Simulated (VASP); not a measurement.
# NO on Al(100): which site?, part 3 of 8

Which site of Al(100) does NO prefer, and what does it do to the work function?

VASP 6.6.1, plane waves and PAW; the level of theory is named at each step.

So far. Step 3 (The bulk reference, job self-consistent run, k-mesh …): The run ends at a pressure of -0.03 GPa. Step 4 (Surface relaxation): The run ended after 9 ionic steps, 0.058 eV below its first step, once the forces on the free atoms met EDIFFG = -0.03.

## (5) Potential and states of the slab

Level of this step: PBE; plane waves and PAW (Al) (VASP).

A static run writes the electrostatic potential without exchange and correlation (LVHAR), which is flat in the vacuum and gives the level to count from. The dipole correction cancels the field that unlike faces would set up across the vacuum.

Contents of INCAR:

```
SYSTEM = Al
PREC = Normal
ENCUT = 440
EDIFF = 1E-06
NELM = 120
ISMEAR = 1
SIGMA = 0.15
LREAL = Auto
ALGO = Fast
GGA = PE
NBANDS = 40
LORBIT = 11
LWAVE = .FALSE.
LCHARG = .FALSE.
KPAR = 2
NCORE = 2
LASPH = .TRUE.
IDIPOL = 3
LDIPOL = .TRUE.
DIPOL = 0.5 0.5 0.498
LVHAR = .TRUE.
LVACPOTAV = .TRUE.
NEDOS = 1500
```

Contents of POSCAR:

```
Al
1.0
    5.7133105993      0.0000000000      0.0000000000
    0.0000000000      5.7133105993      0.0000000000
    0.0000000000      0.0000000000     21.0598810017
Al
16
Selective dynamics
Direct
    0.2500000000      0.2500000000      0.3561273700  F F F
    0.7500000000      0.2500000000      0.3561273700  F F F
    0.2500000000      0.7500000000      0.3561273700  F F F
    0.7500000000      0.7500000000      0.3561273700  F F F
    0.0000000000      0.0000000000      0.4520424600  F F F
    0.5000000000      0.0000000000      0.4520424600  F F F
    0.0000000000      0.5000000000      0.4520424600  F F F
    0.5000000000      0.5000000000      0.4520424600  F F F
    0.2500000000      0.2500000000      0.5437060818  T T T
    0.7500000000      0.2500000000      0.5437060818  T T T
    0.2500000000      0.7500000000      0.5437060818  T T T
    0.7500000000      0.7500000000      0.5437060818  T T T
    0.0000000000      0.0000000000      0.6418615370  T T T
    0.5000000000      0.0000000000      0.6418615370  T T T
    0.0000000000      0.5000000000      0.6418615370  T T T
    0.5000000000      0.5000000000      0.6418615370  T T T
```

Contents of KPOINTS:

```
Automatic mesh
0
Gamma
4 4 1
0 0 0
```

Potentials, in the order of the species: Al (PBE family, release 64).

Run with:

```
$ mpirun -np 4 vasp_std
```

Output:

```text
[... set-up lines as in an earlier step ...]
 entering main loop
       N       E                     dE             d eps       ncg     rms          rms(c)
DAV:   1     0.134740355268E+03    0.13474E+03   -0.13160E+04   480   0.753E+02
DAV:   2    -0.478937045357E+02   -0.18263E+03   -0.17031E+03   632   0.139E+02
DAV:   3    -0.582121738757E+02   -0.10318E+02   -0.98761E+01   624   0.314E+01
DAV:   4    -0.586250555543E+02   -0.41288E+00   -0.41149E+00   728   0.747E+00
DAV:   5    -0.586485374104E+02   -0.23482E-01   -0.23479E-01   760   0.174E+00    0.574E+00
RMM:   6    -0.563452786281E+02    0.23033E+01   -0.43733E+00   502   0.221E+00    0.311E+00
RMM:   7    -0.561824852451E+02    0.16279E+00   -0.77004E-01   551   0.184E+00    0.164E+00
RMM:   8    -0.562372599316E+02   -0.54775E-01   -0.26603E-01   626   0.106E+00    0.139E+00
RMM:   9    -0.559873293065E+02    0.24993E+00   -0.16212E-01   597   0.869E-01    0.374E-01
RMM:  10    -0.559847116781E+02    0.26176E-02   -0.55147E-02   614   0.525E-01    0.173E-01
RMM:  11    -0.559844179167E+02    0.29376E-03   -0.81508E-03   603   0.266E-01    0.797E-02
RMM:  12    -0.559853389515E+02   -0.92103E-03   -0.45893E-03   579   0.178E-01    0.355E-02
RMM:  13    -0.559859653242E+02   -0.62637E-03   -0.13038E-03   667   0.103E-01    0.291E-02
RMM:  14    -0.559864090077E+02   -0.44368E-03   -0.39393E-04   589   0.549E-02    0.163E-02
RMM:  15    -0.559867379239E+02   -0.32892E-03   -0.12537E-04   609   0.349E-02    0.972E-03
RMM:  16    -0.559869686596E+02   -0.23074E-03   -0.49970E-05   575   0.210E-02    0.538E-03
RMM:  17    -0.559871059056E+02   -0.13725E-03   -0.53986E-05   541   0.151E-02    0.386E-03
RMM:  18    -0.559873617576E+02   -0.25585E-03   -0.22367E-05   508   0.105E-02    0.190E-03
RMM:  19    -0.559874965352E+02   -0.13478E-03   -0.23052E-05   496   0.853E-03    0.108E-03
RMM:  20    -0.559875110702E+02   -0.14535E-04   -0.17507E-06   389   0.468E-03    0.181E-03
RMM:  21    -0.559875138527E+02   -0.27825E-05   -0.57504E-07   313   0.317E-03    0.173E-03
RMM:  22    -0.559875177155E+02   -0.38628E-05   -0.50383E-07   302   0.250E-03    0.714E-04
RMM:  23    -0.559875179863E+02   -0.27087E-06   -0.14089E-07   242   0.192E-03
 -----------------------------------------------------------------------------
|                                                                             |
|           W    W    AA    RRRRR   N    N  II  N    N   GGGG   !!!           |
|           W    W   A  A   R    R  NN   N  II  NN   N  G    G  !!!           |
|           W    W  A    A  R    R  N N  N  II  N N  N  G       !!!           |
|           W WW W  AAAAAA  RRRRR   N  N N  II  N  N N  G  GGG   !            |
|           WW  WW  A    A  R   R   N   NN  II  N   NN  G    G                |
|           W    W  A    A  R    R  N    N  II  N    N   GGGG   !!!           |
|                                                                             |
|     Did not find any points to average over, which means that no vacuum     |
|     field-free region was found. Please increase the size of  your cell     |
|     in the dimension of the dipole correction to obtain accurate            |
|     workfunction values.                                                    |
|                                                                             |
 -----------------------------------------------------------------------------

   1 F= -.55987518E+02 E0= -.55984569E+02  d E =-.884659E-02
```

Run time: 35 s. Hardware: 4 MPI ranks of Intel Xeon Platinum 8259CL at 2.50GHz (Skylake/Cascade Lake), shared host; peak memory 0.92 GiB.

Parts of OUTCAR (step 5):

```text
   NELECT =      48.0000    total number of electrons

 dipolmoment           0.000000      0.000000     -0.002488 electrons x Angstroem

 E-fermi :   0.5731

 k-point     1 :       0.0000    0.0000    0.0000
  band No.  band energies     occupation
    ...
     23      -0.6070      2.00000
     24       0.5936      0.77182
     25       0.5936      0.77182
     26       0.6089      0.60907
     27       0.6089      0.60907
     28       0.8606     -0.02075
     29       0.8966     -0.00933
     30       1.3115     -0.00000
     31       1.3115     -0.00000
     32       2.0614     -0.00000
    ...

  Total       -4.5907004     -4.5907004      1.0637456      0.0000000     -0.0000000      0.0000000
  in kB      -10.6993637    -10.6993637      2.4792297      0.0000000     -0.0000000      0.0000000
  external PRESSURE =      -6.3064992 kB  Pullay stress =       0.0000000 kB

 POSITION                                       TOTAL-FORCE (eV/Angst)
 -----------------------------------------------------------------------------------
      1.42833      1.42833      7.50000         0.000000     -0.000000     -0.095592
      4.28498      1.42833      7.50000         0.000000     -0.000000     -0.095592
      1.42833      4.28498      7.50000         0.000000     -0.000000     -0.095592
      4.28498      4.28498      7.50000         0.000000     -0.000000     -0.095592
      0.00000      0.00000      9.51996        -0.000000     -0.000000      0.075523
      2.85666      0.00000      9.51996         0.000000      0.000000      0.075523
      0.00000      2.85666      9.51996        -0.000000      0.000000      0.075523
      2.85666      2.85666      9.51996        -0.000000     -0.000000      0.075523
      1.42833      1.42833     11.45039        -0.000000      0.000000      0.009010
      4.28498      1.42833     11.45039         0.000000      0.000000      0.009010
      1.42833      4.28498     11.45039        -0.000000      0.000000      0.009010
      4.28498      4.28498     11.45039         0.000000     -0.000000      0.009010
      0.00000      0.00000     13.51753         0.000000     -0.000000      0.011058
      2.85666      0.00000     13.51753        -0.000000     -0.000000      0.011058
      0.00000      2.85666     13.51753         0.000000     -0.000000      0.011058
      2.85666      2.85666     13.51753         0.000000     -0.000000      0.011058
 -----------------------------------------------------------------------------------
    total drift:                               -0.000000      0.000000      0.012221

  FREE ENERGIE OF THE ION-ELECTRON SYSTEM (eV)
  ---------------------------------------------------
  free  energy   TOTEN  =       -55.9875179863 eV

  energy  without entropy=      -55.9786713987  energy(sigma->0) =      -55.98456912

 vacuum level on the upper side and lower side of the slab         4.732         4.745

[... 8 parts as in an earlier step ...]

[... 9 further parts left out ...]
```

This step gave:

- electronic cycles: 23
- Fermi energy: 0.5731 eV
- dipole moment: 0, 0, -0.002488 e·Å
- vacuum levels: 4.732, 4.745 eV
- work functions of the upper and lower face: 4.159, 4.172 eV

Zero at the Fermi level. The planar average of the electrostatic potential by height:

height (Å), planar average of the electrostatic potential (eV) and a bar from the least value:
```
      0.0        4.2 ##############################
      0.5        4.2 ##############################
      1.0        4.2 ##############################
      1.5        4.2 ##############################
      2.0        4.2 ##############################
      2.5        4.2 ##############################
      3.0        4.2 ##############################
      3.5        4.2 ##############################
      4.0        4.2 ##############################
      4.5        4.1 ##############################
      5.0        4.1 ##############################
      5.5        3.8 #############################
      6.0        3.0 ############################
      6.5        0.4 ########################
      7.0       -7.1 #############
      7.5      -15.2 
      8.0       -7.4 ############
      8.5       -2.1 ####################
      9.0       -7.2 ############
      9.5      -15.3 
     10.0       -8.0 ###########
     10.5       -2.5 ####################
     11.0       -8.6 ##########
     11.5      -15.3 
     12.0       -6.5 ##############
     12.5       -1.8 #####################
     13.0       -7.0 #############
     13.5      -15.1 
     14.0       -7.5 ############
     14.5        0.3 ########################
     15.0        3.0 ############################
     15.5        3.8 #############################
     16.0        4.1 ##############################
     16.5        4.1 ##############################
     17.0        4.2 ##############################
     17.5        4.2 ##############################
     18.0        4.2 ##############################
     18.5        4.2 ##############################
     19.0        4.2 ##############################
     19.5        4.2 ##############################
     20.0        4.2 ##############################
     20.5        4.2 ##############################
```

Density of states in the PAW spheres, an atom over height of the layer and energy from the Fermi level.

Values in states/eV, 22 rows by 4 columns, each cell a mean:
```
0.152 0.113 0.123 0.150
0.090 0.056 0.056 0.093
0.098 0.071 0.070 0.101
0.149 0.191 0.185 0.142
0.051 0.047 0.048 0.051
0.139 0.081 0.087 0.137
0.111 0.087 0.087 0.114
0.149 0.089 0.098 0.152
0.109 0.114 0.110 0.110
0.049 0.046 0.046 0.049
0.090 0.102 0.100 0.089
0.106 0.156 0.151 0.103
0.091 0.049 0.054 0.094
0.108 0.058 0.063 0.113
0.045 0.061 0.057 0.046
0.040 0.047 0.048 0.039
0.111 0.114 0.111 0.112
0.052 0.081 0.079 0.049
0.094 0.051 0.056 0.097
0.077 0.096 0.094 0.076
0.002 0.005 0.005 0.002
0.068 0.085 0.085 0.067
```
Columns: height of the layer (Å) from 7.5 to 13.5; rows upwards: energy from the Fermi level (eV) from -7.9 to 0.5.

Force by atom:

```csv
atom,x (eV/Å),y (eV/Å),z (eV/Å),size
Al1,0.0000,0.0000,-0.0956,0.0956
Al2,0.0000,0.0000,-0.0956,0.0956
Al3,0.0000,0.0000,-0.0956,0.0956
Al4,0.0000,0.0000,-0.0956,0.0956
Al5,0.0000,0.0000,0.0755,0.0755
Al6,0.0000,0.0000,0.0755,0.0755
Al7,0.0000,0.0000,0.0755,0.0755
Al8,0.0000,0.0000,0.0755,0.0755
Al9,0.0000,0.0000,0.0090,0.0090
Al10,0.0000,0.0000,0.0090,0.0090
Al11,0.0000,0.0000,0.0090,0.0090
Al12,0.0000,0.0000,0.0090,0.0090
Al13,0.0000,0.0000,0.0111,0.0111
Al14,0.0000,0.0000,0.0111,0.0111
Al15,0.0000,0.0000,0.0111,0.0111
Al16,0.0000,0.0000,0.0111,0.0111
```

The map of layer states is cut here 0.5 eV above the Fermi level, so it leaves out the states above that.

The vacuum level lies 4.16 eV above the Fermi level at the upper face; both faces agree, as the slab has next to no dipole.

The program found no field-free point at its default tolerance, but its printed level agrees with the flat part of the planar average.

On this mesh the fine structure of the density of states is sampling noise, and high empty states may be cut by the number of bands.

[end of part 3 of 8]

[Lines on the potential files, build, host, timing and source positions are cut from VASP's logs without a mark.]

[Logs are printed without paths, hosts, clocks, repeated set-up lines and the standing remarks that a program may print on its own settings, such as how far it seeks lower states.]

[Hosts, paths, dates, database ids (printed as entryN), source tags and the programs' standing remarks are cut or masked in the printed files.]

[Runs that stopped without an error message from VASP are left out.]

[In band tables of VASP the shares of atoms and orbitals are scaled to a sum of 1 inside the atoms' spheres.]
